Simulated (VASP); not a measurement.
Level of theory: PBE GGA, VASP's PBE PAW potentials (set 64) (plane waves; VASP 6.6.1).

VASP ran on this input.

File POSCAR:
```
Ga32P31
1
   11.0671092088     0.0000000000     0.0000000000
    0.0000000000    11.0671092088     0.0000000000
   -0.0000000000    -0.0000000000    11.0671092088
Ga P
32 31
Direct
  0.5000000000   0.0000000000   0.0000000000
  0.7500000000   0.2500000000   0.0000000000
  0.7500000000   0.0000000000   0.2500000000
  0.0000000000   0.0000000000   0.0000000000
  0.2500000000   0.2500000000   0.0000000000
  0.5000000000   0.5000000000   0.0000000000
  0.7500000000   0.7500000000   0.0000000000
  0.2500000000   0.0000000000   0.2500000000
  0.5018570000   0.2545110000   0.2512540000
  0.7455810000   0.4966930000   0.2513330000
  0.5000000000   0.0000000000   0.5000000000
  0.7545380000   0.2463310000   0.5027220000
  0.7500000000   0.0000000000   0.7500000000
  0.0000000000   0.5000000000   0.0000000000
  0.2500000000   0.7500000000   0.0000000000
  0.0000000000   0.2500000000   0.2500000000
  0.2500000000   0.5000000000   0.2500000000
  0.5000000000   0.7500000000   0.2500000000
  0.0000000000   0.0000000000   0.5000000000
  0.2500000000   0.2500000000   0.5000000000
  0.5032530000   0.4955100000   0.4965560000
  0.7500000000   0.7500000000   0.5000000000
  0.2500000000   0.0000000000   0.7500000000
  0.5000000000   0.2500000000   0.7500000000
  0.7500000000   0.5000000000   0.7500000000
  0.0000000000   0.7500000000   0.2500000000
  0.0000000000   0.5000000000   0.5000000000
  0.2500000000   0.7500000000   0.5000000000
  0.0000000000   0.2500000000   0.7500000000
  0.2500000000   0.5000000000   0.7500000000
  0.5000000000   0.7500000000   0.7500000000
  0.0000000000   0.7500000000   0.7500000000
  0.6250000000   0.1250000000   0.1250000000
  0.8750000000   0.3750000000   0.1250000000
  0.8750000000   0.1250000000   0.3750000000
  0.1250000000   0.1250000000   0.1250000000
  0.3750000000   0.3750000000   0.1250000000
  0.6250000000   0.6250000000   0.1250000000
  0.8750000000   0.8750000000   0.1250000000
  0.3750000000   0.1250000000   0.3750000000
  0.8750000000   0.6250000000   0.3750000000
  0.6250000000   0.1250000000   0.6250000000
  0.8750000000   0.3750000000   0.6250000000
  0.8750000000   0.1250000000   0.8750000000
  0.1250000000   0.6250000000   0.1250000000
  0.3750000000   0.8750000000   0.1250000000
  0.1250000000   0.3750000000   0.3750000000
  0.3750000000   0.6250000000   0.3750000000
  0.6250000000   0.8750000000   0.3750000000
  0.1250000000   0.1250000000   0.6250000000
  0.3750000000   0.3750000000   0.6250000000
  0.6250000000   0.6250000000   0.6250000000
  0.8750000000   0.8750000000   0.6250000000
  0.3750000000   0.1250000000   0.8750000000
  0.6250000000   0.3750000000   0.8750000000
  0.8750000000   0.6250000000   0.8750000000
  0.1250000000   0.8750000000   0.3750000000
  0.1250000000   0.6250000000   0.6250000000
  0.3750000000   0.8750000000   0.6250000000
  0.1250000000   0.3750000000   0.8750000000
  0.3750000000   0.6250000000   0.8750000000
  0.6250000000   0.8750000000   0.8750000000
  0.1250000000   0.8750000000   0.8750000000
```

**INCAR**
```
! general
SYSTEM  = Ga32P31
PREC    = Normal
ENCUT   = 400
LREAL   = Auto
LASPH   = T
ISYM    = 0
NELECT  = 253.0

! electronic loop
EDIFF   = 1E-5
NELM    = 100
NELMIN  = 4
ALGO    = Fast
LMAXMIX = 4

! smearing
ISMEAR  = 0
SIGMA   = 0.05

! functional
GGA     = PE

! spin
ISPIN   = 2
MAGMOM  = 63*0.0476
NUPDOWN = 3

! ions
IBRION  = 2
NSW     = 60
ISIF    = 2
EDIFFG  = -0.03

! output
LWAVE   = T
LCHARG  = F
LORBIT  = 10
```

### KPOINTS
```
Automatic mesh
0
Gamma
1 1 1
0 0 0
```

POTCAR, in this order: Ga P (PBE.64 set). Program: vasp_gam.

What VASP printed:

**OSZICAR**
```
...
RMM:   4    -0.270260416671E+03   -0.14480E-03   -0.29950E-03   678   0.118E-01    0.133E-01
RMM:   5    -0.270260312555E+03    0.10412E-03   -0.10388E-03   642   0.610E-02    0.517E-02
RMM:   6    -0.270260361094E+03   -0.48539E-04   -0.34324E-04   646   0.343E-02    0.254E-02
RMM:   7    -0.270260340655E+03    0.20438E-04   -0.63254E-05   602   0.159E-02    0.174E-02
RMM:   8    -0.270260342597E+03   -0.19412E-05   -0.69130E-05   547   0.119E-02
   6 F= -.27026034E+03 E0= -.27026034E+03  d E =-.507459E-01  mag=     3.0000
       N       E                     dE             d eps       ncg     rms          rms(c)
DAV:   1    -0.270265734521E+03   -0.53939E-02   -0.20108E+00   672   0.243E+00    0.614E-01
RMM:   2    -0.270276915508E+03   -0.11181E-01   -0.12437E-01   640   0.713E-01    0.179E-01
RMM:   3    -0.270279156166E+03   -0.22407E-02   -0.23172E-02   657   0.313E-01    0.167E-01
RMM:   4    -0.270279321477E+03   -0.16531E-03   -0.36660E-03   679   0.131E-01    0.147E-01
RMM:   5    -0.270279172237E+03    0.14924E-03   -0.13225E-03   642   0.682E-02    0.594E-02
RMM:   6    -0.270279239076E+03   -0.66838E-04   -0.46853E-04   644   0.390E-02    0.290E-02
RMM:   7    -0.270279204975E+03    0.34101E-04   -0.91061E-05   619   0.185E-02    0.202E-02
RMM:   8    -0.270279208785E+03   -0.38101E-05   -0.11458E-04   613   0.146E-02    0.691E-03
RMM:   9    -0.270279205370E+03    0.34155E-05   -0.20024E-05   396   0.822E-03
   7 F= -.27027921E+03 E0= -.27027921E+03  d E =-.696086E-01  mag=     3.0000
       N       E                     dE             d eps       ncg     rms          rms(c)
DAV:   1    -0.270306070435E+03   -0.26862E-01   -0.10139E+00   688   0.172E+00    0.547E-01
RMM:   2    -0.270311522824E+03   -0.54524E-02   -0.65288E-02   640   0.530E-01    0.135E-01
RMM:   3    -0.270312456320E+03   -0.93350E-03   -0.10806E-02   652   0.230E-01    0.114E-01
RMM:   4    -0.270312523057E+03   -0.66736E-04   -0.18113E-03   691   0.973E-02    0.101E-01
RMM:   5    -0.270312452743E+03    0.70314E-04   -0.49643E-04   643   0.466E-02    0.341E-02
RMM:   6    -0.270312474768E+03   -0.22025E-04   -0.18993E-04   636   0.264E-02    0.200E-02
RMM:   7    -0.270312463862E+03    0.10906E-04   -0.31937E-05   439   0.119E-02    0.130E-02
RMM:   8    -0.270312467981E+03   -0.41190E-05   -0.74428E-05   554   0.112E-02
   8 F= -.27031247E+03 E0= -.27031247E+03  d E =-.332626E-01  mag=     3.0000
       N       E                     dE             d eps       ncg     rms          rms(c)
DAV:   1    -0.270319401717E+03   -0.69379E-02   -0.10608E+00   680   0.176E+00    0.564E-01
RMM:   2    -0.270325053557E+03   -0.56518E-02   -0.67762E-02   640   0.541E-01    0.141E-01
RMM:   3    -0.270326029575E+03   -0.97602E-03   -0.11297E-02   651   0.236E-01    0.115E-01
RMM:   4    -0.270326105205E+03   -0.75630E-04   -0.19153E-03   692   0.998E-02    0.103E-01
RMM:   5    -0.270326035103E+03    0.70102E-04   -0.51991E-04   643   0.479E-02    0.340E-02
RMM:   6    -0.270326058113E+03   -0.23010E-04   -0.19213E-04   637   0.269E-02    0.203E-02
RMM:   7    -0.270326047122E+03    0.10991E-04   -0.32255E-05   440   0.120E-02    0.132E-02
RMM:   8    -0.270326051267E+03   -0.41452E-05   -0.76768E-05   559   0.114E-02
   9 F= -.27032605E+03 E0= -.27032605E+03  d E =-.468459E-01  mag=     3.0000
       N       E                     dE             d eps       ncg     rms          rms(c)
DAV:   1    -0.270326189013E+03   -0.14189E-03   -0.33539E-02   736   0.313E-01    0.101E-01
RMM:   2    -0.270326359383E+03   -0.17037E-03   -0.20607E-03   640   0.948E-02    0.258E-02
RMM:   3    -0.270326390060E+03   -0.30677E-04   -0.35428E-04   648   0.416E-02    0.200E-02
RMM:   4    -0.270326392620E+03   -0.25596E-05   -0.58557E-05   532   0.177E-02
  10 F= -.27032639E+03 E0= -.27032639E+03  d E =-.471873E-01  mag=     3.0000
       N       E                     dE             d eps       ncg     rms          rms(c)
DAV:   1    -0.270332138201E+03   -0.57481E-02   -0.30211E-01   672   0.101E+00    0.334E-01
RMM:   2    -0.270333931420E+03   -0.17932E-02   -0.23385E-02   640   0.328E-01    0.884E-02
RMM:   3    -0.270334365345E+03   -0.43392E-03   -0.48309E-03   681   0.144E-01    0.806E-02
RMM:   4    -0.270334357588E+03    0.77566E-05   -0.57864E-04   663   0.569E-02    0.577E-02
RMM:   5    -0.270334341822E+03    0.15766E-04   -0.27918E-04   645   0.318E-02    0.203E-02
RMM:   6    -0.270334347059E+03   -0.52369E-05   -0.57770E-05   546   0.159E-02
  11 F= -.27033435E+03 E0= -.27033435E+03  d E =-.795444E-02  mag=     3.0000
       N       E                     dE             d eps       ncg     rms          rms(c)
DAV:   1    -0.270334465731E+03   -0.12391E-03   -0.15043E-02   752   0.227E-01    0.810E-02
RMM:   2    -0.270334559961E+03   -0.94230E-04   -0.13343E-03   640   0.766E-02    0.223E-02
RMM:   3    -0.270334589191E+03   -0.29230E-04   -0.30728E-04   689   0.346E-02    0.202E-02
RMM:   4    -0.270334588076E+03    0.11149E-05   -0.31355E-05   442   0.135E-02
  12 F= -.27033459E+03 E0= -.27033459E+03  d E =-.819546E-02  mag=     3.0000
       N       E                     dE             d eps       ncg     rms          rms(c)
DAV:   1    -0.270336604262E+03   -0.20151E-02   -0.56044E-02   656   0.437E-01    0.130E-01
RMM:   2    -0.270336888602E+03   -0.28434E-03   -0.36582E-03   640   0.131E-01    0.374E-02
RMM:   3    -0.270336961295E+03   -0.72693E-04   -0.79842E-04   687   0.587E-02    0.347E-02
RMM:   4    -0.270336958708E+03    0.25869E-05   -0.89152E-05   607   0.227E-02
  13 F= -.27033696E+03 E0= -.27033696E+03  d E =-.237063E-02  mag=     3.0000
       N       E                     dE             d eps       ncg     rms          rms(c)
DAV:   1    -0.270337642517E+03   -0.68122E-03   -0.99214E-02   672   0.581E-01    0.173E-01
RMM:   2    -0.270338123572E+03   -0.48105E-03   -0.63652E-03   640   0.174E-01    0.523E-02
RMM:   3    -0.270338254114E+03   -0.13054E-03   -0.14409E-03   689   0.783E-02    0.482E-02
RMM:   4    -0.270338250436E+03    0.36781E-05   -0.15949E-04   648   0.302E-02    0.370E-02
RMM:   5    -0.270338243961E+03    0.64750E-05   -0.11594E-04   642   0.187E-02    0.128E-02
RMM:   6    -0.270338246020E+03   -0.20589E-05   -0.23741E-05   424   0.948E-03
  14 F= -.27033825E+03 E0= -.27033825E+03  d E =-.365794E-02  mag=     3.0000
       N       E                     dE             d eps       ncg     rms          rms(c)
DAV:   1    -0.270339472793E+03   -0.12288E-02   -0.82069E-02   688   0.523E-01    0.146E-01
RMM:   2    -0.270339906665E+03   -0.43387E-03   -0.51629E-03   640   0.156E-01    0.409E-02
RMM:   3    -0.270340014263E+03   -0.10760E-03   -0.11052E-03   685   0.697E-02    0.416E-02
RMM:   4    -0.270340014765E+03   -0.50176E-06   -0.13153E-04   637   0.272E-02    0.331E-02
RMM:   5    -0.270340008454E+03    0.63104E-05   -0.78631E-05   614   0.160E-02
  15 F= -.27034001E+03 E0= -.27034001E+03  d E =-.176243E-02  mag=     3.0000
       N       E                     dE             d eps       ncg     rms          rms(c)
DAV:   1    -0.270340112425E+03   -0.97660E-04   -0.25521E-02   688   0.292E-01    0.872E-02
RMM:   2    -0.270340242185E+03   -0.12976E-03   -0.16639E-03   640   0.876E-02    0.251E-02
RMM:   3    -0.270340281100E+03   -0.38914E-04   -0.39463E-04   690   0.404E-02    0.233E-02
RMM:   4    -0.270340281096E+03    0.30414E-08   -0.43241E-05   493   0.157E-02
  16 F= -.27034028E+03 E0= -.27034028E+03  d E =-.203508E-02  mag=     3.0000
       N       E                     dE             d eps       ncg     rms          rms(c)
DAV:   1    -0.270340737092E+03   -0.45599E-03   -0.54526E-02   640   0.428E-01    0.129E-01
RMM:   2    -0.270341002441E+03   -0.26535E-03   -0.33792E-03   640   0.127E-01    0.364E-02
RMM:   3    -0.270341061775E+03   -0.59334E-04   -0.67672E-04   669   0.563E-02    0.315E-02
RMM:   4    -0.270341064223E+03   -0.24486E-05   -0.96780E-05   631   0.230E-02
  17 F= -.27034106E+03 E0= -.27034106E+03  d E =-.783127E-03  mag=     3.0000
```

**OUTCAR**
```
------------------------ aborting loop because EDIFF is reached ----------------------------------------
  FORCE on cell =-STRESS in cart. coord.  units (eV):
  Direction    XX          YY          ZZ          XY          YZ          ZX
  --------------------------------------------------------------------------------------
  Total       16.0917713     16.0413175     16.1001365     -0.1954317     -0.1061481      0.0941232
  in kB       19.0200585     18.9604234     19.0299460     -0.2309953     -0.1254644      0.1112512
  external PRESSURE =      19.0034759 kB  Pullay stress =       0.0000000 kB
  volume of cell :     1355.51
      direct lattice vectors                 reciprocal lattice vectors
    11.067109209  0.000000000  0.000000000     0.090357832  0.000000000  0.000000000
     0.000000000 11.067109209  0.000000000     0.000000000  0.090357832  0.000000000
     0.000000000  0.000000000 11.067109209     0.000000000  0.000000000  0.090357832
  FREE ENERGIE OF THE ION-ELECTRON SYSTEM (eV)
  ---------------------------------------------------
  free  energy   TOTEN  =      -270.3410642233 eV

  energy  without entropy=     -270.3410641929  energy(sigma->0) =     -270.34106421

 total charge

# of ion       s       p       d       tot
------------------------------------------
    1        1.061   1.217   0.156   2.433
    2        1.053   1.239   0.160   2.453
    3        1.053   1.238   0.160   2.451
    4        1.054   1.223   0.156   2.433
    5        1.061   1.219   0.156   2.436
    6        1.053   1.239   0.160   2.451
    7        1.061   1.219   0.156   2.436
    8        1.061   1.217   0.156   2.434
    9        1.181   0.885   0.094   2.160
   10        1.181   0.886   0.094   2.160
   11        1.053   1.238   0.160   2.451
   12        1.179   0.892   0.094   2.166
   13        1.061   1.218   0.156   2.435
   14        1.061   1.217   0.156   2.434
   15        1.053   1.222   0.155   2.431
   16        1.053   1.238   0.160   2.451
   17        1.053   1.240   0.160   2.453
   18        1.053   1.240   0.160   2.453
   19        1.061   1.218   0.156   2.435
   20        1.053   1.240   0.160   2.453
   21        1.180   0.889   0.094   2.163
   22        1.053   1.240   0.160   2.453
   23        1.054   1.223   0.156   2.432
   24        1.053   1.240   0.160   2.453
   25        1.053   1.240   0.160   2.454
   26        1.061   1.218   0.156   2.435
   27        1.053   1.238   0.160   2.451
   28        1.061   1.219   0.156   2.436
   29        1.061   1.218   0.156   2.436
   30        1.061   1.218   0.156   2.435
   31        1.061   1.218   0.156   2.435
   32        1.054   1.222   0.155   2.431
   33        1.023   1.511   0.000   2.534
   34        1.023   1.511   0.000   2.534
   35        1.023   1.512   0.000   2.535
   36        1.017   1.527   0.000   2.544
   37        1.023   1.511   0.000   2.534
   38        1.023   1.511   0.000   2.534
   39        1.017   1.527   0.000   2.544
   40        1.023   1.511   0.000   2.533
   41        1.023   1.510   0.000   2.533
   42        1.023   1.512   0.000   2.534
   43        1.023   1.512   0.000   2.534
   44        1.016   1.528   0.000   2.544
   45        1.017   1.527   0.000   2.544
   46        1.017   1.527   0.000   2.544
   47        1.014   1.524   0.000   2.538
   48        1.023   1.511   0.000   2.534
   49        1.014   1.524   0.000   2.538
   50        1.017   1.527   0.000   2.543
   51        1.023   1.511   0.000   2.534
   52        1.023   1.511   0.000   2.534
   53        1.017   1.527   0.000   2.543
   54        1.017   1.527   0.000   2.543
   55        1.014   1.524   0.000   2.538
   56        1.017   1.527   0.000   2.543
   57        1.024   1.512   0.000   2.536
   58        1.017   1.527   0.000   2.544
   59        1.017   1.527   0.000   2.544
   60        1.024   1.512   0.000   2.536
   61        1.016   1.527   0.000   2.544
   62        1.024   1.512   0.000   2.536
   63        1.015   1.526   0.000   2.541
--------------------------------------------------
tot         65.905  85.020   4.791 155.716

 magnetization (x)

# of ion       s       p       d       tot
------------------------------------------
    1        0.003   0.009   0.003   0.016
    2       -0.001  -0.002   0.003  -0.000
    3       -0.001  -0.002   0.003  -0.000
    4       -0.000  -0.000   0.001   0.000
    5        0.003   0.009   0.003   0.016
    6       -0.001  -0.002   0.003  -0.000
    7        0.003   0.009   0.003   0.016
    8        0.003   0.009   0.003   0.016
    9        0.157   0.073   0.006   0.236
   10        0.157   0.074   0.006   0.237
   11       -0.001  -0.002   0.003  -0.000
   12        0.156   0.077   0.005   0.239
   13        0.004   0.009   0.003   0.016
   14        0.004   0.009   0.003   0.016
   15       -0.000  -0.000   0.001   0.000
   16       -0.001  -0.002   0.003  -0.000
   17       -0.001  -0.002   0.003  -0.000
   18       -0.001  -0.002   0.003  -0.000
...
```
(Selected blocks of OUTCAR.)

### CONTCAR
```
Ga32P31
   1.00000000000000
    11.0671092087999998    0.0000000000000000    0.0000000000000000
     0.0000000000000000   11.0671092087999998    0.0000000000000000
     0.0000000000000000    0.0000000000000000   11.0671092087999998
  Ga              P
    32    31
Direct
     0.5016235469182480    0.0017612678235448    0.0019814592490701
     0.7509269205762075    0.2490734438551347    0.0006433915412453
     0.7507674419757003    0.0004632005207419    0.2494276330814354
     0.9995696544475599    0.0005005010180764    0.0005123381305487
     0.2516937611035107    0.2514689267984205    0.0014438672314034
     0.4990651008960650    0.5009291755493034    0.0013199405677970
     0.7485853035065722    0.7482708921234654    0.0014604407811615
     0.2516621413346987    0.0013886143741329    0.2515160124729369
     0.5177455599295331    0.2678489215072291    0.2670736841693536
     0.7322102355038023    0.4820495843085499    0.2669863661861372
     0.4992233612550999    0.0015955758891326    0.5006751293853073
     0.7336871328616361    0.2663568102968370    0.4834743807901518
     0.7486389909514888    0.0010032375386697    0.7486813433259788
     0.9981656879797338    0.4983545369240349    0.0019452175514621
     0.2505385506786065    0.7495007872139013    0.0003435144132743
     0.9996298395961655    0.2491844149579831    0.2493676493943589
     0.2507890408491931    0.5005675872701096    0.2492533519309233
     0.4995781797529991    0.7491457326569181    0.2493716406431250
     0.9983390603078243    0.0015523685458118    0.4983835345244539
     0.2510187689228089    0.2491675743601277    0.5006859757275989
     0.5167010174629637    0.4829312096998384    0.4829645383034233
     0.7506404804961239    0.7488015069131928    0.5006094564043635
     0.2508032644387483    0.0001781680107550    0.7493728336147802
     0.4997403531205620    0.2492834261296181    0.7493661980686439
     0.7506301608697431    0.5003388503988566    0.7492157639541420
     0.9984960758053608    0.7483760867273812    0.2514505302198046
     0.9984887173415836    0.5008730116202920    0.5006080947533575
     0.2516590663083746    0.7483500057811607    0.4985217462604850
     0.9988331939594208    0.2513466138380586    0.7486082943879455
     0.2516858831882030    0.4983224745679196    0.7483457597992366
     0.5015648034389196    0.7483063166662115    0.7483162931787711
     0.9998182319825771    0.7492289718876239    0.7493286125117108
     0.6262246651256220    0.1267784892303486    0.1269534924885408
     0.8732889493992472    0.3736794592550371    0.1268982719705952
     0.8734223634499506    0.1266224939174592    0.3740253580170843
     0.1261007775123341    0.1249785093722012    0.1250401889215209
     0.3767295552714130    0.3757836318392263    0.1269155917296535
     0.6243484047061524    0.6231989604982756    0.1269747911904849
     0.8749943712041387    0.8739855612231595    0.1250278070742462
     0.3769618736755289    0.1272179393051921    0.3755179509106164
     0.8726468494056779    0.6229120874023760    0.3753950152354253
     0.6244468680034811    0.1267182522863974    0.6236390809030150
     0.8733558015788760    0.3756558554971633    0.6235728007445329
     0.8750771882688922    0.1248889282465689    0.8739235099046341
     0.1242106888473794    0.6248890565631812    0.1251738478909212
     0.3751878267337105    0.8756571323743957    0.1252756601463852
     0.1250517944838541    0.3751254089938460    0.3752951059783603
     0.3767901263552487    0.6231837520803173    0.3739958124628469
     0.6248882130921083    0.8749704611012744    0.3753191033502654
     0.1243935354979700    0.1249594586901533    0.6248574499346411
     0.3769886443149874    0.3737820706272683    0.6233278949665021
     0.6259822362613876    0.6229080379827471    0.6231822594263651
     0.8749192649620782    0.8754906977970573    0.6248034089295700
     0.3752930479067520    0.1251096071819340    0.8757707429564132
     0.6250305328846250    0.3750956631293935    0.8754568650220635
     0.8748338747296061    0.6247086288871568    0.8756965903949598
     0.1250054262006158    0.8748331295259966    0.3750708553364281
     0.1259311666330881    0.6245811244136580    0.6246414929288767
     0.3754102819414092    0.8741420945263835    0.6246075238141052
     0.1251394436296082    0.3751210454786002    0.8751782406045575
     0.3751737606848363    0.6247910903778504    0.8739722690745624
     0.6248348611739597    0.8747663443168884    0.8751954474748651
     0.1250470783054269    0.8749902321054609    0.8749055776625774
```

The cell is charged, with a uniform compensating background. The supercell is sampled at Γ alone, which is coarse: total energies, pressure and levels can be off, energies of defects by several tenths of an eV.

The cell is a supercell with a defect, built from GaP (zinc blende): vac_P, charge -2. NUPDOWN holds the total moment at 3 μB, a high-spin state. The low-spin state (1 μB) isn't compared here, so this needn't be the ground state.
